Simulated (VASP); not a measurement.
# KMgI3 in VASP: how settings move the PBE single point

Aim: see what changed inputs do to the PBE single point of KMgI3, cubic perovskite, under -3.0 % equal strain in all directions. This is a trial cell built on a prototype, not taken from a measured structure, and it needn't be the compound's ground state.

Code: VASP 6.6.1. PAW datasets, plane waves. The calculation is spin-unpolarised, and the structure need not be a phase that has been made.

## (1) The cell

The cell comes from an earlier relaxation with r2SCAN in another program.

Space group Pm-3m (No. 221), cubic; conventional cell a = 5.639 Å, 35.87 Å³ an atom. K has 12 I at 3.99 Å; Mg has 6 I at 2.82 Å; I has 2 Mg at 2.82 Å and 4 K at 3.99 Å.

Structure file:

```xyz
5
Lattice="5.6394 0.0000 0.0000 0.0000 5.6394 0.0000 0.0000 0.0000 5.6394" Properties=species:S:1:pos:R:3 pbc="T T T"
K     0.0000    0.0000    0.0000
Mg    2.8197    2.8197    2.8197
I     2.8197    2.8197    0.0000
I     2.8197    0.0000    2.8197
I     0.0000    2.8197    2.8197
```

## (2) The reference run

The input, INCAR:

```
ENCUT = 520.000000
SIGMA = 0.020000
EDIFF = 1.00e-07
GGA = PE
PREC = Accurate
IBRION = -1
ISIF = 2
ISMEAR = -1
NBANDS = 24
NELM = 120
NSW = 0
LASPH = .TRUE.
LCHARG = .FALSE.
LWAVE = .FALSE.
LREAL = .FALSE.
```

The input, KPOINTS:

```
KPOINTS created by Atomic Simulation Environment
0
Gamma
4 4 4
0 0 0
```

The input, POSCAR:

```
K  Mg I
 1.0000000000000000
     5.6394409076000001    0.0000000000000000    0.0000000000000000
     0.0000000000000000    5.6394409076000001    0.0000000000000000
     0.0000000000000000    0.0000000000000000    5.6394409076000001
 K   Mg  I
   1   1   3
Cartesian
  0.0000000000000000  0.0000000000000000  0.0000000000000000
  2.8197204538000000  2.8197204538000000  2.8197204538000000
  2.8197204538000000  2.8197204538000000  0.0000000000000000
  2.8197204538000000  0.0000000000000000  2.8197204538000000
  0.0000000000000000  2.8197204538000000  2.8197204538000000
```

A file KPOINTS_OPT adds named points for the levels; it doesn't enter the self-consistent loop.

Potentials: the recommended PBE PAW datasets, 32 valence electrons.

On the command line:

```console
> mpirun -np 1 vasp_std
```

The closing lines of the self-consistent loop in OSZICAR:

```text
DAV:  11    -0.126385496949E+02   -0.93171E-06   -0.27947E-05   704   0.236E-02    0.127E-02
DAV:  12    -0.126385490606E+02    0.63431E-06   -0.21228E-06   616   0.748E-03    0.374E-03
DAV:  13    -0.126385491148E+02   -0.54193E-07   -0.71126E-07   608   0.460E-03
   1 F= -.12638549E+02 E0= -.12638549E+02  d E =-.908947E-13
```

Run time: 45 s. Hardware: 1 MPI rank of Intel Xeon Platinum 8488C, shared host; peak memory 0.29 GiB.

Values of the reference: energy (σ→0) -12.6385 eV, pressure 2.71 GPa, gap on the mesh 1.33 eV.

## (3) Altered input 1

Changes to INCAR since step 2:

```diff
@@ -9,3 +9,2 @@
 NBANDS = 24
-NELM = 120
 NSW = 0
@@ -15 +14,2 @@
 LREAL = .FALSE.
+NELM = 82
```

The input, KPOINTS:

```
KPOINTS created by Atomic Simulation Environment
0
Monkhorst-Pack
4 4 4
0 0 0
```

POSCAR is that of step 2.

On the command line:

```console
> mpirun -np 1 vasp_std
```

Printed to the terminal (iteration lines stand in OSZICAR):

```text
POSCAR found type information on POSCAR K MgI
 POSCAR found :  3 types and       5 ions
 LDA part: xc-table for (Slater+PW92), standard interpolation
 POSCAR, INCAR and KPOINTS ok, starting setup
 FFT: planning ... GRIDC
 FFT: planning ... GRID_SOFT
 FFT: planning ... GRID
 WAVECAR not read
 entering main loop
```

OSZICAR:

```text
N       E                     dE             d eps       ncg     rms          rms(c)
DAV:   1     0.180883425107E+03    0.18088E+03   -0.12212E+04   192   0.111E+03
DAV:   2     0.566939077951E+00   -0.18032E+03   -0.16997E+03   264   0.217E+02
DAV:   3    -0.124555310265E+02   -0.13022E+02   -0.12948E+02   264   0.542E+01
DAV:   4    -0.129336965715E+02   -0.47817E+00   -0.47785E+00   272   0.103E+01
DAV:   5    -0.129480949122E+02   -0.14398E-01   -0.14397E-01   296   0.145E+00    0.445E+00
DAV:   6    -0.127011030368E+02    0.24699E+00   -0.28364E-01   232   0.219E+00    0.306E+00
DAV:   7    -0.126389764476E+02    0.62127E-01   -0.32098E-01   256   0.225E+00    0.110E+00
DAV:   8    -0.126390334989E+02   -0.57051E-04   -0.28146E-02   272   0.773E-01    0.183E-01
DAV:   9    -0.126389078407E+02    0.12566E-03   -0.88004E-04   248   0.140E-01    0.692E-02
DAV:  10    -0.126389899352E+02   -0.82095E-04   -0.25993E-04   248   0.931E-02    0.180E-02
DAV:  11    -0.126389915851E+02   -0.16499E-05   -0.32353E-05   304   0.253E-02    0.127E-02
DAV:  12    -0.126389908899E+02    0.69522E-06   -0.19302E-06   248   0.758E-03    0.422E-03
DAV:  13    -0.126389909399E+02   -0.50018E-07   -0.75965E-07   256   0.449E-03
   1 F= -.12638991E+02 E0= -.12638991E+02  d E =-.121503E-10
```

OUTCAR, selected sections:

```text
k-points           NKPTS =      4   k-points in BZ     NKDIM =      4   number of bands    NBANDS=     24

   NELECT =      32.0000    total number of electrons

   dimension x,y,z NGX =    42 NGY =   42 NGZ =   42
   dimension x,y,z NGXF=    84 NGYF=   84 NGZF=   84

  energy-cutoff  :      520.00
  volume of cell :      179.35
      direct lattice vectors                 reciprocal lattice vectors
     5.639440908  0.000000000  0.000000000     0.177322542  0.000000000  0.000000000
     0.000000000  5.639440908  0.000000000     0.000000000  0.177322542  0.000000000
     0.000000000  0.000000000  5.639440908     0.000000000  0.000000000  0.177322542

 k-points in reciprocal lattice and weights: KPOINTS created by Atomic Simulation Env
   0.12500000  0.12500000  0.12500000       0.125
   0.37500000  0.12500000  0.12500000       0.375
   0.37500000  0.37500000  0.12500000       0.375
   0.37500000  0.37500000  0.37500000       0.125

 E-fermi :   2.4905

 k-point     1 :       0.1250    0.1250    0.1250
  band No.  band energies     occupation
      1     -27.5989      2.00000
      2     -11.0742      2.00000
      3     -11.0683      2.00000
      4     -11.0683      2.00000
      5     -10.0496      2.00000
      6      -9.1606      2.00000
      7      -9.1606      2.00000
      8      -1.5427      2.00000
      9      -1.0245      2.00000
     10      -1.0245      2.00000
     11       0.8922      2.00000
     12       0.9024      2.00000
     13       0.9024      2.00000
     14       1.3256      2.00000
     15       1.6197      2.00000
     16       1.6197      2.00000
     17       4.1963      0.00000
     18       6.2345      0.00000
     19       7.2626      0.00000
     20       7.2626      0.00000
     21       7.4574      0.00000
     22       7.7577      0.00000
     23       7.7577      0.00000
     24       9.5459      0.00000

 k-point     2 :       0.3750    0.1250    0.1250
  band No.  band energies     occupation
      1     -27.5989      2.00000
      2     -11.0888      2.00000
      3     -11.0689      2.00000
      4     -11.0666      2.00000
      5      -9.8390      2.00000
      6      -9.3807      2.00000
      7      -9.1547      2.00000
      8      -1.6919      2.00000
      9      -0.8106      2.00000
     10      -0.4311      2.00000
     11       0.0699      2.00000
     12       0.3443      2.00000
     13       0.9433      2.00000
     14       1.2828      2.00000
     15       1.3562      2.00000
     16       1.5289      2.00000
     17       5.4618      0.00000
     18       7.1901      0.00000
     19       7.5851      0.00000
     20       7.9627      0.00000
     21       8.2220      0.00000
     22       8.3152      0.00000
     23       8.8258      0.00000
     24       9.1369      0.00000

[... the tables of k-points 3 to 4 left out ...]

  Total        3.0376231      3.0376231      3.0376231     -0.0000000     -0.0000000      0.0000000
  in kB       27.1354055     27.1354055     27.1354055     -0.0000000     -0.0000000      0.0000000
  external PRESSURE =      27.1354055 kB  Pullay stress =       0.0000000 kB

 POSITION                                       TOTAL-FORCE (eV/Angst)
 -----------------------------------------------------------------------------------
      0.00000      0.00000      0.00000         0.000000      0.000000      0.000000
      2.81972      2.81972      2.81972         0.000000      0.000000      0.000000
      2.81972      2.81972      0.00000         0.000000      0.000000      0.000000
      2.81972      0.00000      2.81972         0.000000      0.000000      0.000000
      0.00000      2.81972      2.81972         0.000000      0.000000      0.000000
 -----------------------------------------------------------------------------------
    total drift:                               -0.000000     -0.000000      0.000000

  FREE ENERGIE OF THE ION-ELECTRON SYSTEM (eV)
  ---------------------------------------------------
  free  energy   TOTEN  =       -12.6389909399 eV

  energy  without entropy=      -12.6389909399  energy(sigma->0) =      -12.63899094
```

Run time: 19 s. Hardware: 1 MPI rank of Intel Xeon Platinum 8488C, shared host; peak memory 0.25 GiB.

Changed: NELM = 82, shifted mesh. The run ends normally. Against the reference the energy moves by -0.1 meV/atom; the gap on the mesh goes from 1.33 to 2.17 eV.

## (4) Altered input 2

The input, INCAR:

```
ENCUT = 520.000000
SIGMA = 0.020000
GGA = PE
IBRION = -1
ISIF = 2
ISMEAR = -1
NBANDS = 24
NSW = 0
LASPH = .TRUE.
LCHARG = .FALSE.
LWAVE = .FALSE.
LREAL = .FALSE.
EDIFF = 1e-06
PREC = Normal
NELM = 68
```

KPOINTS is that of step 2.

POSCAR is that of step 2.

On the command line:

```console
> mpirun -np 1 vasp_std
```

Printed to the terminal (iteration lines stand in OSZICAR):

```text
POSCAR found type information on POSCAR K MgI
 POSCAR found :  3 types and       5 ions
 LDA part: xc-table for (Slater+PW92), standard interpolation
 POSCAR, INCAR and KPOINTS ok, starting setup
 FFT: planning ... GRIDC
 FFT: planning ... GRID_SOFT
 FFT: planning ... GRID
 WAVECAR not read
 entering main loop
```

OSZICAR:

```text
N       E                     dE             d eps       ncg     rms          rms(c)
DAV:   1     0.188151077438E+03    0.18815E+03   -0.12356E+04   480   0.111E+03
DAV:   2     0.138934347521E+01   -0.18676E+03   -0.17865E+03   664   0.223E+02
DAV:   3    -0.124254332138E+02   -0.13815E+02   -0.13764E+02   656   0.566E+01
DAV:   4    -0.129400787063E+02   -0.51465E+00   -0.51404E+00   720   0.105E+01
DAV:   5    -0.129478774723E+02   -0.77988E-02   -0.77980E-02   696   0.117E+00    0.445E+00
DAV:   6    -0.127006655245E+02    0.24721E+00   -0.28598E-01   592   0.217E+00    0.306E+00
DAV:   7    -0.126384746983E+02    0.62191E-01   -0.32220E-01   592   0.224E+00    0.110E+00
DAV:   8    -0.126385362029E+02   -0.61505E-04   -0.27334E-02   656   0.760E-01    0.172E-01
DAV:   9    -0.126384339543E+02    0.10225E-03   -0.80421E-04   608   0.135E-01    0.691E-02
DAV:  10    -0.126385126640E+02   -0.78710E-04   -0.25461E-04   648   0.917E-02    0.171E-02
DAV:  11    -0.126385135975E+02   -0.93348E-06   -0.27938E-05   704   0.236E-02    0.127E-02
DAV:  12    -0.126385129567E+02    0.64075E-06   -0.20530E-06   528   0.748E-03
   1 F= -.12638513E+02 E0= -.12638513E+02  d E =-.885289E-13
```

Parts of OUTCAR:

```text
k-points           NKPTS =     10   k-points in BZ     NKDIM =     10   number of bands    NBANDS=     24

   NELECT =      32.0000    total number of electrons

   dimension x,y,z NGX =    32 NGY =   32 NGZ =   32
   dimension x,y,z NGXF=    64 NGYF=   64 NGZF=   64

  energy-cutoff  :      520.00
  volume of cell :      179.35
      direct lattice vectors                 reciprocal lattice vectors
     5.639440908  0.000000000  0.000000000     0.177322542  0.000000000  0.000000000
     0.000000000  5.639440908  0.000000000     0.000000000  0.177322542  0.000000000
     0.000000000  0.000000000  5.639440908     0.000000000  0.000000000  0.177322542

 k-points in reciprocal lattice and weights: KPOINTS created by Atomic Simulation Env
   0.00000000  0.00000000  0.00000000       0.016
   0.25000000  0.00000000  0.00000000       0.094
   0.50000000  0.00000000  0.00000000       0.047
   0.25000000  0.25000000  0.00000000       0.188
   0.50000000  0.25000000  0.00000000       0.188
   0.50000000  0.50000000  0.00000000       0.047
   0.25000000  0.25000000  0.25000000       0.125
   0.50000000  0.25000000  0.25000000       0.188
   0.50000000  0.50000000  0.25000000       0.094
   0.50000000  0.50000000  0.50000000       0.016

 E-fermi :   2.7598

 k-point     1 :       0.0000    0.0000    0.0000
  band No.  band energies     occupation
      1     -27.5981      2.00000
      2     -11.0657      2.00000
      3     -11.0657      2.00000
      4     -11.0657      2.00000
      5     -10.1494      2.00000
      6      -9.1096      2.00000
      7      -9.1096      2.00000
      8      -1.3029      2.00000
      9      -1.3029      2.00000
     10      -1.3029      2.00000
     11       1.2025      2.00000
     12       1.2025      2.00000
     13       1.2025      2.00000
     14       1.6413      2.00000
     15       1.6413      2.00000
     16       1.6413      2.00000
     17       3.5346      0.00000
     18       5.6480      0.00000
     19       7.0320      0.00000
     20       7.0320      0.00000
     21       7.0654      0.00000
     22       7.0654      0.00000
     23       7.0654      0.00000
     24       9.9682      0.00000

 k-point     2 :       0.2500    0.0000    0.0000
  band No.  band energies     occupation
      1     -27.5981      2.00000
      2     -11.0813      2.00000
      3     -11.0652      2.00000
      4     -11.0652      2.00000
      5     -10.0196      2.00000
      6      -9.2491      2.00000
      7      -9.1047      2.00000
      8      -1.1755      2.00000
      9      -1.1755      2.00000
     10      -1.1555      2.00000
     11       0.8724      2.00000
     12       0.9724      2.00000
     13       0.9724      2.00000
     14       1.0399      2.00000
     15       1.5040      2.00000
     16       1.5040      2.00000
     17       4.4515      0.00000
     18       6.4459      0.00000
     19       7.2979      0.00000
     20       7.3622      0.00000
     21       7.7627      0.00000
     22       7.8589      0.00000
     23       7.8589      0.00000
     24       9.2467      0.00000

[... the tables of k-points 3 to 10 left out ...]

  Total        3.0415185      3.0415185      3.0415185      0.0000000     -0.0000000      0.0000000
  in kB       27.1702036     27.1702036     27.1702036      0.0000000     -0.0000000      0.0000000
  external PRESSURE =      27.1702036 kB  Pullay stress =       0.0000000 kB

 POSITION                                       TOTAL-FORCE (eV/Angst)
 -----------------------------------------------------------------------------------
      0.00000      0.00000      0.00000         0.000000      0.000000      0.000000
      2.81972      2.81972      2.81972         0.000000      0.000000      0.000000
      2.81972      2.81972      0.00000         0.000000      0.000000      0.000000
      2.81972      0.00000      2.81972         0.000000      0.000000      0.000000
      0.00000      2.81972      2.81972         0.000000      0.000000      0.000000
 -----------------------------------------------------------------------------------
    total drift:                                0.000000     -0.000000     -0.000000

  FREE ENERGIE OF THE ION-ELECTRON SYSTEM (eV)
  ---------------------------------------------------
  free  energy   TOTEN  =       -12.6385129567 eV

  energy  without entropy=      -12.6385129567  energy(sigma->0) =      -12.63851296
```

Run time: 17 s. Hardware: 1 MPI rank of Intel Xeon Platinum 8488C, shared host; peak memory 0.2 GiB.

Changed: EDIFF = 1e-06, PREC = Normal, NELM = 68. VASP runs to the end. Against the reference the energy moves by less than 0.1 meV/atom.

[end of part 1 of 2]
